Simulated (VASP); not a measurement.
All values below come from PBE GGA, VASP's PBE PAW potentials (set 64) (plane waves; VASP).

VASP ran on this input.

INCAR:
```
ISIF  =  2
PREC  =  Normal
ALGO  =  Fast   ! Davidson, then RMM-DIIS
LWAVE  =  .False.
EDIFFG  =  -0.03   ! ionic stop
SYSTEM  =  GaSb
LMAXMIX  =  4
ENCUT  =  400   ! plane-wave cut-off (eV)
NSW  =  20
IBRION  =  2
LASPH  =  .True.   ! aspherical one-centre terms
LCHARG  =  .False.
NELMIN  =  4
NELM  =  100
GGA  =  PE   ! PBE
LREAL  =  .False.   ! projection in real space or not
ISMEAR  =  0
SIGMA  =  0.05
EDIFF  =  1E-5   ! SCF stop (eV)
```

POSCAR:
```
GaSb
1.0
  0.0000000000   3.1088946038   3.1088946038
  3.1088946038   0.0000000000   3.1088946038
  3.1088946038   3.1088946038   0.0000000000
Ga Sb
1 1
direct
  0.0000000000   0.0000000000   0.0000000000
  0.7500000000   0.7500000000   0.7500000000
```

File KPOINTS:
```
K-points
0
Gamma
8 8 8
0 0 0
```

POTCAR, in this order: Ga_d Sb (PBE.64 set). Program: vasp_std.

Output

### OUTCAR
```
 ion  position               nearest neighbor table
   1  0.000  0.000  0.000-   2 2.69   2 2.69   2 2.69   2 2.69
   2  0.750  0.750  0.750-   1 2.69   1 2.69   1 2.69   1 2.69
  LATTYP: Found a face centered cubic cell.
 ALAT       =     6.2177892076
 Subroutine PRICEL returns:
 Original cell was already a primitive cell.
 Subroutine GETGRP returns: Found 24 space group operations
The static configuration has the point symmetry T_d .
The dynamic configuration has the point symmetry T_d .
 Subroutine INISYM returns: Found 24 space group operations
 Subroutine IBZKPT returns following result:
 Found     29 irreducible k-points:

 Following reciprocal coordinates:
            Coordinates               Weight
  0.000000  0.000000  0.000000      1.000000
  0.125000  0.000000  0.000000      8.000000
  0.250000  0.000000  0.000000      8.000000
  0.375000  0.000000  0.000000      8.000000
  0.500000  0.000000  0.000000      4.000000
  0.125000  0.125000  0.000000      6.000000
  0.250000  0.125000  0.000000     24.000000
  0.375000  0.125000  0.000000     24.000000
  0.500000  0.125000  0.000000     24.000000
 -0.375000  0.125000  0.000000     24.000000
 -0.250000  0.125000  0.000000     24.000000
 -0.125000  0.125000  0.000000     12.000000
  0.250000  0.250000  0.000000      6.000000
  0.375000  0.250000  0.000000     24.000000
  0.500000  0.250000  0.000000     24.000000
 -0.375000  0.250000  0.000000     24.000000
 -0.250000  0.250000  0.000000     12.000000
  0.375000  0.375000  0.000000      6.000000
  0.500000  0.375000  0.000000     24.000000
 -0.375000  0.375000  0.000000     12.000000
  0.500000  0.500000  0.000000      3.000000
  0.375000  0.250000  0.125000     24.000000
  0.500000  0.250000  0.125000     48.000000
 -0.375000  0.250000  0.125000     24.000000
  0.500000  0.375000  0.125000     24.000000
 -0.375000  0.375000  0.125000     48.000000
 -0.250000  0.375000  0.125000     24.000000
 -0.375000  0.500000  0.125000     12.000000
 -0.250000  0.500000  0.250000      6.000000
   k-points           NKPTS =     29   k-points in BZ     NKDIM =     29   number of bands    NBANDS=     13
   number of dos      NEDOS =    301   number of ions     NIONS =      2
   total plane-waves  NPLWV =  13824
   dimension x,y,z NGX =    24 NGY =   24 NGZ =   24
   dimension x,y,z NGXF=    48 NGYF=   48 NGZF=   48
   ions per type =               1   1
   PREC   = normal    normal or accurate (medium, high low for compatibility)
   ISTART =      0    job   : 0-new  1-cont  2-samecut
   ICHARG =      2    charge: 1-file 2-atom 10-const
   ISPIN  =      1    spin polarized calculation?
   LNONCOLLINEAR =      F non collinear calculations
   LSORBIT =      F    spin-orbit coupling
   INIWAV =      1    electr: 0-lowe 1-rand  2-diag
   ENCUT  =  400.0 eV  29.40 Ry    5.42 a.u.   7.17  7.17  7.17*2*pi/ulx,y,z
   NELM   =    100;   NELMIN=  4; NELMDL= -5     # of ELM steps
   EDIFF  = 0.1E-04   stopping-criterion for ELM
   LREAL  =      F    real-space projection
   NLSPLINE    = F    spline interpolate recip. space projectors
   LMAXMIX     =    4 max onsite mixed and CHGCAR
   VOSKOWN=      0    Vosko Wilk Nusair interpolation
   EDIFFG = -.3E-01   stopping-criterion for IOM
   NSW    =     20    number of steps for IOM
   NBLOCK =      1;   KBLOCK =     20    inner block; outer block
   IBRION =      2    ionic relax: 0-MD 1-quasi-New 2-CG
   NFREE  =      1    steps in history (QN), initial steepest desc. (CG)
   ISIF   =      2    stress and relaxation
   ISYM   =      2    0-nonsym 1-usesym 2-fastsym
   TEIN   =    0.0    initial temperature
   TEBEG  =    0.0;   TEEND  =   0.0 temperature during run
   SMASS  =  -3.00    Nose mass-parameter (am)
...
```

OSZICAR:
```
       N       E                     dE             d eps       ncg     rms          rms(c)
DAV:   1     0.687356916914E+02    0.68736E+02   -0.78702E+03   762   0.143E+03
DAV:   2    -0.246835533743E+01   -0.71204E+02   -0.69191E+02   804   0.279E+02
DAV:   3    -0.732747484024E+01   -0.48591E+01   -0.48191E+01   949   0.665E+01
DAV:   4    -0.741095262561E+01   -0.83478E-01   -0.83439E-01   881   0.977E+00
DAV:   5    -0.741338666885E+01   -0.24340E-02   -0.24340E-02  1008   0.142E+00    0.299E+00
RMM:   6    -0.737424119656E+01    0.39145E-01   -0.62533E-02   821   0.302E+00    0.181E+00
RMM:   7    -0.736382824442E+01    0.10413E-01   -0.46704E-02   768   0.187E+00    0.285E-01
RMM:   8    -0.736477781068E+01   -0.94957E-03   -0.10486E-02   859   0.103E+00    0.725E-02
RMM:   9    -0.736530467603E+01   -0.52687E-03   -0.19387E-03   820   0.448E-01    0.257E-02
RMM:  10    -0.736534015661E+01   -0.35481E-04   -0.36705E-04   914   0.203E-01    0.232E-02
RMM:  11    -0.736537937593E+01   -0.39219E-04   -0.11436E-04   711   0.110E-01    0.547E-03
RMM:  12    -0.736538120982E+01   -0.18339E-05   -0.21270E-05   533   0.544E-02
   1 F= -.73653812E+01 E0= -.73653059E+01  d E =-.736538E+01
```

**OUTCAR**
```
------------------------ aborting loop because EDIFF is reached ----------------------------------------
  FORCE on cell =-STRESS in cart. coord.  units (eV):
  Direction    XX          YY          ZZ          XY          YZ          ZX
  --------------------------------------------------------------------------------------
  Total       -0.0741693     -0.0741693     -0.0741693      0.0000000      0.0000000      0.0000000
  in kB       -1.9773640     -1.9773640     -1.9773640      0.0000000      0.0000000      0.0000000
  external PRESSURE =      -1.9773640 kB  Pullay stress =       0.0000000 kB
  volume of cell :       60.10
      direct lattice vectors                 reciprocal lattice vectors
     0.000000000  3.108894604  3.108894604    -0.160828868  0.160828868  0.160828868
     3.108894604  0.000000000  3.108894604     0.160828868 -0.160828868  0.160828868
     3.108894604  3.108894604  0.000000000     0.160828868  0.160828868 -0.160828868
  FREE ENERGIE OF THE ION-ELECTRON SYSTEM (eV)
  ---------------------------------------------------
  free  energy   TOTEN  =        -7.3653812098 eV

  energy  without entropy=       -7.3652305630  energy(sigma->0) =       -7.36530589

 reached required accuracy - stopping structural energy minimisation
```
(Selected blocks of OUTCAR.)

### OUTCAR
```
 val. band max:        4.3881262189   @ k =   0.0000   0.0000   0.0000

 cond. band min:       4.6939546588   @ k =   0.5000   0.0000   0.0000


 Fermi energy:         4.4033443370

 k-point     1 :       0.0000    0.0000    0.0000
  band No.  band energies     occupation
      1     -10.5568      2.00000
      2     -10.5568      2.00000
      3     -10.5568      2.00000
      4     -10.5141      2.00000
      5     -10.5141      2.00000
      6      -6.7615      2.00000
      7       4.0849      2.00000
      8       4.3881      1.33344
      9       4.3881      1.33344
     10       4.3881      1.33312
     11       7.1753      0.00000
     12       7.1753      0.00000
     13       7.1754      0.00000

 k-point     2 :       0.1250    0.0000    0.0000
  band No.  band energies     occupation
      1     -10.5602      2.00000
      2     -10.5554      2.00000
      3     -10.5554      2.00000
      4     -10.5144      2.00000
      5     -10.5144      2.00000
      6      -6.6111      2.00000
      7       2.3326      2.00000
      8       4.1553      2.00000
      9       4.1553      2.00000
     10       5.2470      0.00000
     11       7.4988      0.00000
     12       7.4988      0.00000
     13       7.7302      0.00000

 k-point     3 :       0.2500    0.0000    0.0000
  band No.  band energies     occupation
      1     -10.5682      2.00000
      2     -10.5520      2.00000
      3     -10.5520      2.00000
      4     -10.5146      2.00000
      5     -10.5146      2.00000
      6      -6.1845      2.00000
      7       0.4371      2.00000
      8       3.7365      2.00000
      9       3.7365      2.00000
     10       5.0788      0.00000
     11       7.9974      0.00000
     12       7.9974      0.00000
     13       9.3808      0.00000

 k-point     4 :       0.3750    0.0000    0.0000
  band No.  band energies     occupation
      1     -10.5761      2.00000
      2     -10.5490      2.00000
      3     -10.5490      2.00000
...
```

Unless said otherwise, spin-orbit coupling is left out, though it shifts the bands of the heavy elements here.

The compound is GaSb in the zinc blende structure. It was relaxed first, which changed the volume by +6 %.
